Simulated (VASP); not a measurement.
Given:

```xyz
2
Lattice="0.0000 3.2891 3.2891 3.2891 0.0000 3.2891 3.2891 3.2891 0.0000" Properties=species:S:1:pos:R:3 pbc="T T T"
Ba     0.0000     0.0000     0.0000
Se     3.2891     3.2891     3.2891
```

The numbers are results of PBEsol GGA, VASP's PBE PAW potentials (set 64) (plane waves; VASP), not measurements. Numerical set-up: 400 eV cut-off, 8×8×8 Γ-centred mesh, tetrahedra with Blöchl corrections, potentials Ba_sv Se.

Unless said otherwise, spin-orbit coupling is left out, though it shifts the bands of the heavy elements here.

Tabulate the total density of states (states/eV per cell) against energy (eV; zero at the valence-band maximum or, without a gap, the Fermi level).

```json
[
 {"E (eV)": "-9.92", "DOS (states/eV)": "2.27"},
 {"E (eV)": "-9.69", "DOS (states/eV)": "0.04"},
 {"E (eV)": "-9.58", "DOS (states/eV)": "0.00"},
 {"E (eV)": "-9.35", "DOS (states/eV)": "0.00"},
 {"E (eV)": "-9.12", "DOS (states/eV)": "0.00"},
 {"E (eV)": "-9.01", "DOS (states/eV)": "0.00"},
 {"E (eV)": "-8.78", "DOS (states/eV)": "0.00"},
 {"E (eV)": "-8.55", "DOS (states/eV)": "0.00"},
 {"E (eV)": "-8.44", "DOS (states/eV)": "0.00"},
 {"E (eV)": "-8.21", "DOS (states/eV)": "0.00"},
 {"E (eV)": "-7.98", "DOS (states/eV)": "0.00"},
 {"E (eV)": "-7.75", "DOS (states/eV)": "0.00"},
 {"E (eV)": "-7.64", "DOS (states/eV)": "0.00"},
 {"E (eV)": "-7.41", "DOS (states/eV)": "0.00"},
 {"E (eV)": "-7.18", "DOS (states/eV)": "0.00"},
 {"E (eV)": "-7.07", "DOS (states/eV)": "0.00"},
 {"E (eV)": "-6.84", "DOS (states/eV)": "0.00"},
 {"E (eV)": "-6.61", "DOS (states/eV)": "0.00"},
 {"E (eV)": "-6.50", "DOS (states/eV)": "0.00"},
 {"E (eV)": "-6.27", "DOS (states/eV)": "0.00"},
 {"E (eV)": "-6.04", "DOS (states/eV)": "0.00"},
 {"E (eV)": "-5.93", "DOS (states/eV)": "0.00"},
 {"E (eV)": "-5.70", "DOS (states/eV)": "0.00"},
 {"E (eV)": "-5.47", "DOS (states/eV)": "0.00"},
 {"E (eV)": "-5.36", "DOS (states/eV)": "0.00"},
 {"E (eV)": "-5.13", "DOS (states/eV)": "0.00"},
 {"E (eV)": "-4.90", "DOS (states/eV)": "0.00"},
 {"E (eV)": "-4.79", "DOS (states/eV)": "0.00"},
 {"E (eV)": "-4.56", "DOS (states/eV)": "0.00"},
 {"E (eV)": "-4.33", "DOS (states/eV)": "0.00"},
 {"E (eV)": "-4.11", "DOS (states/eV)": "0.00"},
 {"E (eV)": "-3.99", "DOS (states/eV)": "0.00"},
 {"E (eV)": "-3.76", "DOS (states/eV)": "0.00"},
 {"E (eV)": "-3.54", "DOS (states/eV)": "0.00"},
 {"E (eV)": "-3.42", "DOS (states/eV)": "0.00"},
 {"E (eV)": "-3.19", "DOS (states/eV)": "0.00"},
 {"E (eV)": "-2.97", "DOS (states/eV)": "0.00"},
 {"E (eV)": "-2.85", "DOS (states/eV)": "0.00"},
 {"E (eV)": "-2.62", "DOS (states/eV)": "0.00"},
 {"E (eV)": "-2.40", "DOS (states/eV)": "0.00"},
 {"E (eV)": "-2.28", "DOS (states/eV)": "0.00"},
 {"E (eV)": "-2.05", "DOS (states/eV)": "0.23"},
 {"E (eV)": "-1.83", "DOS (states/eV)": "1.29"},
 {"E (eV)": "-1.71", "DOS (states/eV)": "2.23"},
 {"E (eV)": "-1.48", "DOS (states/eV)": "2.64"},
 {"E (eV)": "-1.26", "DOS (states/eV)": "1.85"},
 {"E (eV)": "-1.14", "DOS (states/eV)": "1.79"},
 {"E (eV)": "-0.91", "DOS (states/eV)": "6.23"},
 {"E (eV)": "-0.69", "DOS (states/eV)": "6.53"},
 {"E (eV)": "-0.57", "DOS (states/eV)": "4.39"},
 {"E (eV)": "-0.34", "DOS (states/eV)": "2.73"},
 {"E (eV)": "-0.12", "DOS (states/eV)": "0.29"},
 {"E (eV)": "0.11", "DOS (states/eV)": "0.00"},
 {"E (eV)": "0.23", "DOS (states/eV)": "0.00"},
 {"E (eV)": "0.45", "DOS (states/eV)": "0.00"},
 {"E (eV)": "0.68", "DOS (states/eV)": "0.00"},
 {"E (eV)": "0.80", "DOS (states/eV)": "0.00"},
 {"E (eV)": "1.02", "DOS (states/eV)": "0.00"},
 {"E (eV)": "1.25", "DOS (states/eV)": "0.00"},
 {"E (eV)": "1.37", "DOS (states/eV)": "0.00"},
 {"E (eV)": "1.59", "DOS (states/eV)": "0.00"},
 {"E (eV)": "1.82", "DOS (states/eV)": "0.01"},
 {"E (eV)": "1.94", "DOS (states/eV)": "0.08"},
 {"E (eV)": "2.16", "DOS (states/eV)": "0.30"},
 {"E (eV)": "2.39", "DOS (states/eV)": "0.44"},
 {"E (eV)": "2.51", "DOS (states/eV)": "0.49"},
 {"E (eV)": "2.73", "DOS (states/eV)": "0.63"},
 {"E (eV)": "2.96", "DOS (states/eV)": "0.79"},
 {"E (eV)": "3.08", "DOS (states/eV)": "0.97"},
 {"E (eV)": "3.30", "DOS (states/eV)": "1.32"},
 {"E (eV)": "3.53", "DOS (states/eV)": "1.43"},
 {"E (eV)": "3.76", "DOS (states/eV)": "1.55"},
 {"E (eV)": "3.87", "DOS (states/eV)": "1.57"},
 {"E (eV)": "4.10", "DOS (states/eV)": "1.74"},
 {"E (eV)": "4.33", "DOS (states/eV)": "1.24"},
 {"E (eV)": "4.44", "DOS (states/eV)": "1.30"},
 {"E (eV)": "4.67", "DOS (states/eV)": "2.01"},
 {"E (eV)": "4.90", "DOS (states/eV)": "2.82"},
 {"E (eV)": "5.01", "DOS (states/eV)": "2.93"},
 {"E (eV)": "5.24", "DOS (states/eV)": "3.31"}
]
```
Within 2 eV below the valence-band maximum the largest weight inside VASP's projection spheres is Se p.

The compound is BaSe in the rock salt structure. It was relaxed first.
